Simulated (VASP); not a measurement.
# GaP(110): relaxation, ionisation energy and affinity, part 3 of 4

Aim: ionisation energy and electron affinity of GaP(110), from a slab and a bulk run lined up through core potentials. The crystal is strained by +4 % in the plane, against this functional's own lattice.

VASP 6.6.1, plane waves and PAW; the level of theory is named at each step.

So far, gap on the k-mesh (eV): step 3 (band edges of the bulk) 1.52.

## 6. Surface relaxation

This step: PBE; plane waves and PAW (Ga, P) (VASP 6.6.1).

System of this step: GaP(110). The cell holds 18 atoms: 9 Ga and 9 P. Cell: a = 4.070 Å, b = 5.755 Å, c = 31.387 Å, α = 90.0°, β = 90.0°, γ = 90.0°. It derives from GaP. 9 layers, strained by +4 % in the plane. Vacuum lies along c.

All atoms relax at the fixed cell.

The input, INCAR:

```
SYSTEM = GaP
PREC = Normal
ENCUT = 320
EDIFF = 1E-05
NELM = 120
ISMEAR = 0
SIGMA = 0.03
LREAL = Auto
ALGO = Fast
GGA = PE
NBANDS = 54
LORBIT = 11
LWAVE = .FALSE.
LCHARG = .FALSE.
KPAR = 2
NCORE = 2
IBRION = 2
NSW = 60
ISIF = 2
EDIFFG = -0.03
POTIM = 0.4
MAXMIX = 40
IDIPOL = 3
LDIPOL = .TRUE.
DIPOL = 0.5 0.5 0.5
```

The input, POSCAR:

```
GaP
1.0
    4.0695860214      0.0000000000      0.0000000000
    0.0000000000      5.7552637447      0.0000000000
    0.0000000000      0.0000000000     31.3868102032
Ga P
9 9
Direct
    0.0000000000      0.0000000000      0.2548841400
    0.5000000000      0.5000000000      0.3161631000
    0.0000000000      0.0000000000      0.3774420700
    0.5000000000      0.5000000000      0.4387210300
    0.0000000000      0.0000000000      0.5000000000
    0.5000000000      0.5000000000      0.5612789700
    0.0000000000      0.0000000000      0.6225579300
    0.5000000000      0.5000000000      0.6838369000
    0.0000000000      0.0000000000      0.7451158600
    0.0000000000      0.7500000000      0.3161631000
    0.5000000000      0.2500000000      0.2548841400
    0.0000000000      0.7500000000      0.4387210300
    0.5000000000      0.2500000000      0.3774420700
    0.0000000000      0.7500000000      0.5612789700
    0.5000000000      0.2500000000      0.5000000000
    0.0000000000      0.7500000000      0.6838369000
    0.5000000000      0.2500000000      0.6225579300
    0.5000000000      0.2500000000      0.7451158600
```

The input, KPOINTS:

```
Automatic mesh
0
Gamma
6 4 1
0 0 0
```

Potentials, in the order of the species: Ga and P (PBE family, release 64).

Run with:

```sh
mpirun -np 4 vasp_std
```

The log of the run:

```text
[banner, memory and clock lines left out]
running    4 mpi-ranks, on    1 nodes
 distrk:  each k-point on    2 cores,    2 groups
 distr:  one band on    2 cores,    1 groups

 POSCAR found type information on POSCAR GaP
 POSCAR found :  2 types and      18 ions
 LDA part: xc-table for (Slater+PW92), standard interpolation
 POSCAR, INCAR and KPOINTS ok, starting setup
 FFT: planning ... GRIDC
 FFT: planning ... GRID_SOFT
 FFT: planning ... GRID
 WAVECAR not read
 entering main loop
       N       E                     dE             d eps       ncg     rms          rms(c)
DAV:   1     0.294297778664E+03    0.29430E+03   -0.18914E+04  1296   0.693E+02
DAV:   2    -0.441067619923E+02   -0.33840E+03   -0.32590E+03  1734   0.153E+02
DAV:   3    -0.793561426601E+02   -0.35249E+02   -0.34775E+02  1584   0.506E+01
DAV:   4    -0.808272786890E+02   -0.14711E+01   -0.14668E+01  1840   0.118E+01
DAV:   5    -0.808731594144E+02   -0.45881E-01   -0.45854E-01  1736   0.196E+00    0.134E+01
RMM:   6    -0.780222329164E+02    0.28509E+01   -0.41475E+00  1296   0.434E+00    0.782E+00
RMM:   7    -0.778078304318E+02    0.21440E+00   -0.42253E+00  1296   0.433E+00    0.259E+00
RMM:   8    -0.777151574466E+02    0.92673E-01   -0.74083E-01  1297   0.224E+00    0.645E-01
RMM:   9    -0.776930937522E+02    0.22064E-01   -0.62871E-02  1332   0.811E-01    0.276E-01
RMM:  10    -0.776966192468E+02   -0.35255E-02   -0.23731E-02  1521   0.395E-01    0.222E-01
RMM:  11    -0.776966579428E+02   -0.38696E-04   -0.61084E-03  1299   0.204E-01    0.817E-02
RMM:  12    -0.776971719180E+02   -0.51398E-03   -0.13704E-03  1365   0.112E-01    0.535E-02
RMM:  13    -0.776973647456E+02   -0.19283E-03   -0.37711E-04  1444   0.535E-02    0.320E-02
RMM:  14    -0.776976191713E+02   -0.25443E-03   -0.29799E-04  1283   0.369E-02    0.229E-02
RMM:  15    -0.776976270556E+02   -0.78844E-05   -0.49976E-05  1010   0.180E-02
   1 F= -.77697627E+02 E0= -.77697627E+02  d E =-.776976E+02
 curvature:   0.00 expect dE= 0.000E+00 dE for cont linesearch  0.000E+00
 trial: gam= 0.00000 g(F)=  0.717E+00 g(S)=  0.000E+00 ort = 0.000E+00 (trialstep = 0.100E+01)
 search vector abs. value=  0.717E+00
 bond charge predicted
       N       E                     dE             d eps       ncg     rms          rms(c)
DAV:   1    -0.782414720960E+02   -0.54385E+00   -0.71448E+00  1448   0.739E+00    0.140E+00
RMM:   2    -0.782773711220E+02   -0.35899E-01   -0.46886E-01  1296   0.221E+00    0.650E-01
RMM:   3    -0.782853789364E+02   -0.80078E-02   -0.84175E-02  1309   0.105E+00    0.245E-01
RMM:   4    -0.782872275900E+02   -0.18487E-02   -0.20830E-02  1435   0.526E-01    0.233E-01
RMM:   5    -0.782882168480E+02   -0.98926E-03   -0.50609E-03  1405   0.229E-01    0.959E-02
RMM:   6    -0.782882940680E+02   -0.77220E-04   -0.89614E-04  1415   0.101E-01    0.501E-02
RMM:   7    -0.782882866676E+02    0.74004E-05   -0.34479E-04  1323   0.536E-02    0.251E-02
RMM:   8    -0.782883129106E+02   -0.26243E-04   -0.11145E-04  1257   0.292E-02    0.186E-02
RMM:   9    -0.782883261589E+02   -0.13248E-04   -0.16094E-05   902   0.118E-02    0.464E-03
RMM:  10    -0.782883452057E+02   -0.19047E-04   -0.44328E-06   863   0.694E-03    0.585E-03
RMM:  11    -0.782883563884E+02   -0.11183E-04   -0.46806E-06   863   0.562E-03    0.435E-03
RMM:  12    -0.782883718748E+02   -0.15486E-04   -0.17118E-06   691   0.348E-03    0.124E-03
RMM:  13    -0.782883781672E+02   -0.62924E-05   -0.48726E-07   548   0.261E-03
   2 F= -.78288378E+02 E0= -.78288378E+02  d E =-.590751E+00
[... from here on, the cycles between the ionic steps are left out ...]
   3 F= -.78673834E+02 E0= -.78673834E+02  d E =-.976207E+00
   4 F= -.78682546E+02 E0= -.78682546E+02  d E =-.984919E+00
   5 F= -.78935789E+02 E0= -.78935789E+02  d E =-.253243E+00
   6 F= -.79162916E+02 E0= -.79162916E+02  d E =-.480370E+00
   7 F= -.79168881E+02 E0= -.79168881E+02  d E =-.486335E+00
   8 F= -.79238469E+02 E0= -.79238469E+02  d E =-.695884E-01
   9 F= -.79238547E+02 E0= -.79238547E+02  d E =-.696667E-01
  10 F= -.79255171E+02 E0= -.79255171E+02  d E =-.166242E-01
  11 F= -.79259459E+02 E0= -.79259459E+02  d E =-.209119E-01
  12 F= -.79269161E+02 E0= -.79269161E+02  d E =-.970218E-02
  13 F= -.79270334E+02 E0= -.79270334E+02  d E =-.108753E-01
  14 F= -.79274885E+02 E0= -.79274885E+02  d E =-.455045E-02
  15 F= -.79274496E+02 E0= -.79274496E+02  d E =-.416167E-02
  16 F= -.79275969E+02 E0= -.79275969E+02  d E =-.563513E-02
  17 F= -.79279927E+02 E0= -.79279927E+02  d E =-.395787E-02
  18 F= -.79282133E+02 E0= -.79282133E+02  d E =-.616349E-02
  19 F= -.79284762E+02 E0= -.79284762E+02  d E =-.262859E-02
  20 F= -.79285645E+02 E0= -.79285645E+02  d E =-.351226E-02
 curvature:  -4.08 expect dE=-0.206E-02 dE for cont linesearch -0.303E-05
 trial: gam= 0.29942 g(F)=  0.505E-03 g(S)=  0.000E+00 ort = 0.719E-04 (trialstep = 0.180E+01)
 search vector abs. value=  0.117E-02
 bond charge predicted
       N       E                     dE             d eps       ncg     rms          rms(c)
DAV:   1    -0.792860425299E+02   -0.40159E-03   -0.41520E-02  1436   0.589E-01    0.104E-01
RMM:   2    -0.792862050787E+02   -0.16255E-03   -0.27635E-03  1296   0.182E-01    0.897E-02
RMM:   3    -0.792863007934E+02   -0.95715E-04   -0.39623E-04  1305   0.788E-02    0.694E-02
RMM:   4    -0.792863089988E+02   -0.82054E-05   -0.14477E-04  1321   0.409E-02    0.438E-02
RMM:   5    -0.792863080168E+02    0.98195E-06   -0.30930E-05   969   0.197E-02
  21 F= -.79286308E+02 E0= -.79286308E+02  d E =-.662772E-03
 trial-energy change:   -0.000663  1 .order   -0.000623   -0.000951   -0.000295
 step:   2.3529(harm=  2.6152)  dis= 0.00546  next Energy=   -79.286354 (dE=-0.709E-03)
 reached required accuracy - stopping structural energy minimisation
```

Wall time 2.9 min (4 MPI ranks of Intel Xeon 6975P-C (Granite Rapids), shared host); peak memory 0.96 GiB; 12 min of CPU time.

OUTCAR, selected parts (step 6):

```text
   k-points           NKPTS =     12   k-points in BZ     NKDIM =     12   number of bands    NBANDS=     54

   ENCUT  =  320.0 eV  23.52 Ry    4.85 a.u.   5.94  8.39 45.78*2*pi/ulx,y,z

   NELECT =      72.0000    total number of electrons

 dipolmoment           0.000000      0.000000     -0.000000 electrons x Angstroem

 E-fermi :  -0.9818

 k-point     1 :       0.0000    0.0000    0.0000
  band No.  band energies     occupation
    ...
     32      -1.4870      2.00000
     33      -1.3166      2.00000
     34      -1.2890      2.00000
     35      -1.2381      2.00000
     36      -1.1521      2.00000
     37       0.0641      0.00000
     38       0.4721      0.00000
     39       0.4726      0.00000
     40       0.7127      0.00000
     41       0.8526      0.00000
    ...

  Total      -18.2684072    -11.9045714     -0.5908946      0.0000000      0.0000000      0.0000000
  in kB      -39.8151742    -25.9454796     -1.2878284      0.0000000      0.0000000      0.0000000
  external PRESSURE =     -22.3494941 kB  Pullay stress =       0.0000000 kB

 POSITION                                       TOTAL-FORCE (eV/Angst)
 -----------------------------------------------------------------------------------
      0.00000      0.35217      8.47321         0.000000      0.000194     -0.010007
      2.03479      2.82681      9.85143        -0.000000      0.010316      0.014554
      4.06959      5.72411     11.85959         0.000000      0.000466     -0.003134
      2.03479      2.83884     13.75800         0.000000     -0.003931      0.017592
      0.00000      5.72401     15.69341         0.000000      0.016160      0.000000
      2.03479      2.83884     17.62881         0.000000     -0.003931     -0.017592
      0.00000      5.72411     19.52722         0.000000      0.000466      0.003134
      2.03479      2.82681     21.53538         0.000000      0.010316     -0.014554
      0.00000      0.35217     22.91360         0.000000      0.000194      0.010007
      0.00000      4.21821      9.92118         0.000000      0.003654     -0.005644
      2.03479      1.47578      7.85516         0.000000     -0.003568      0.011333
      0.00000      4.24768     13.77081         0.000000     -0.011481      0.013795
      2.03479      1.38379     11.82762         0.000000     -0.009165      0.006867
      4.06959      4.24768     17.61601        -0.000000     -0.011481     -0.013795
      2.03479      1.37741     15.69341         0.000000      0.010869      0.000000
      0.00000      4.21821     21.46563        -0.000000      0.003654      0.005644
      2.03479      1.38379     19.55919         0.000000     -0.009165     -0.006867
      2.03479      1.47578     23.53165         0.000000     -0.003568     -0.011333
 -----------------------------------------------------------------------------------
    total drift:                               -0.000000      0.009899     -0.000006

  FREE ENERGIE OF THE ION-ELECTRON SYSTEM (eV)
  ---------------------------------------------------
  free  energy   TOTEN  =       -79.2863080168 eV

  energy  without entropy=      -79.2863080168  energy(sigma->0) =      -79.28630802

 vacuum level on the upper side and lower side of the slab         4.054         4.054

[... 2 parts as in an earlier step ...]

[... 14 further parts left out ...]
```

CONTCAR:

```
GaP
   1.00000000000000
     4.0695860214000001    0.0000000000000000    0.0000000000000000
     0.0000000000000000    5.7552637446999997    0.0000000000000000
     0.0000000000000000    0.0000000000000000   31.3868102031999996
  Ga              P
     9     9
Direct
     0.0000000000000000    0.0611901089045036    0.2699608966649181
     0.5000000000000000    0.4911691151637103    0.3138717949049264
     1.0000000000000000    0.9945870967714039    0.3778527130529964
     0.5000000000000000    0.4932598080553970    0.4383368569966236
     0.0000000000000000    0.9945689727732532    0.5000000000000000
     0.5000000000000000    0.4932598080553970    0.5616631430033837
     0.0000000000000000    0.9945870967714039    0.6221472869470034
     0.5000000000000000    0.4911691151637103    0.6861282050950740
     0.0000000000000000    0.0611901089045036    0.7300391033350819
     0.0000000000000000    0.7329315669184563    0.3160939173358713
     0.5000000000000000    0.2564219920560800    0.2502696042480660
     0.0000000000000000    0.7380508249297328    0.4387449689323877
     0.5000000000000000    0.2404393690324322    0.3768340103213948
     1.0000000000000000    0.7380508249297328    0.5612550310676193
     0.5000000000000000    0.2393312635633145    0.5000000000000000
     0.0000000000000000    0.7329315669184563    0.6839060826641288
     0.5000000000000000    0.2404393690324322    0.6231659896786054
     0.5000000000000000    0.2564219920560800    0.7497303957519340
```

Step by step:

| step | energy less that of the first step (eV) | largest force (eV/Å) |
| --- | --- | --- |
| 1 | 0.0000 | 2.2002 |
| 2 | -0.5908 | 1.7198 |
| 3 | -0.9762 | 1.0540 |
| 4 | -0.9849 | 0.9978 |
| 5 | -1.2382 | 0.7091 |
| 6 | -1.4653 | 0.4457 |
| 7 | -1.4713 | 0.5153 |
| 8 | -1.5408 | 0.2094 |
| 9 | -1.5409 | 0.2055 |
| 10 | -1.5575 | 0.1486 |
| 11 | -1.5618 | 0.1716 |
| 12 | -1.5715 | 0.0839 |
| 13 | -1.5727 | 0.1041 |
| 14 | -1.5773 | 0.0638 |
| 15 | -1.5769 | 0.1450 |
| 16 | -1.5783 | 0.0780 |
| 17 | -1.5823 | 0.0719 |
| 18 | -1.5845 | 0.0937 |
| 19 | -1.5871 | 0.0514 |
| 20 | -1.5880 | 0.0433 |
| 21 | -1.5887 | 0.0180 |

The atoms that moved most (Å):

| atom | dx | dy | dz | length |
| --- | --- | --- | --- | --- |
| Ga1 | 0.000 | 0.352 | 0.473 | 0.590 |
| Ga9 | 0.000 | 0.352 | -0.473 | 0.590 |
| P18 | 0.000 | 0.037 | 0.145 | 0.149 |
| P11 | 0.000 | 0.037 | -0.145 | 0.149 |
| P16 | 0.000 | -0.098 | 0.002 | 0.098 |
| P10 | 0.000 | -0.098 | -0.002 | 0.098 |
| Ga8 | 0.000 | -0.051 | 0.072 | 0.088 |
| Ga2 | 0.000 | -0.051 | -0.072 | 0.088 |

Final coordinates:

```xyz
18
Lattice="4.0696 0.0000 0.0000 0.0000 5.7553 0.0000 0.0000 0.0000 31.3868" Properties=species:S:1:pos:R:3
Ga    0.0000    0.3522    8.4732
Ga    2.0348    2.8268    9.8514
Ga    0.0000   -0.0312   11.8596
Ga    2.0348    2.8388   13.7580
Ga    0.0000   -0.0313   15.6934
Ga    2.0348    2.8388   17.6288
Ga    0.0000   -0.0312   19.5272
Ga    2.0348    2.8268   21.5354
Ga    0.0000    0.3522   22.9136
P     0.0000    4.2182    9.9212
P     2.0348    1.4758    7.8552
P     0.0000    4.2477   13.7708
P     2.0348    1.3838   11.8276
P     0.0000    4.2477   17.6160
P     2.0348    1.3774   15.6934
P     0.0000    4.2182   21.4656
P     2.0348    1.3838   19.5592
P     2.0348    1.4758   23.5316
```

This step gave:

```yaml
electronic_cycles: 171
electrons: 72
free_energy_toten: -79.2863 eV
fermi_energy: -0.9818 eV
dipole_moment: 0, 0, 0 e·Å
gap_on_the_k_mesh: 1.216 eV
least_direct_gap_on_the_k_mesh: 1.216 eV
```

The run ended after 21 ionic steps, 1.589 eV below its first step, once the forces on the free atoms met EDIFFG = -0.03.

(Continued in part 4 of 4.)

[Lines on the potential files, build, host, timing and source positions are cut from VASP's logs without a mark.]

[Logs are printed without paths, hosts, clocks, repeated set-up lines and the standing remarks that a program may print on its own settings, such as how far it seeks lower states.]

[Hosts, paths, dates, database ids (printed as entryN), source tags and the programs' standing remarks are cut or masked in the printed files.]

[Runs that stopped without an error message from VASP are left out.]

[In band tables of VASP the shares of atoms and orbitals are scaled to a sum of 1 inside the atoms' spheres.]
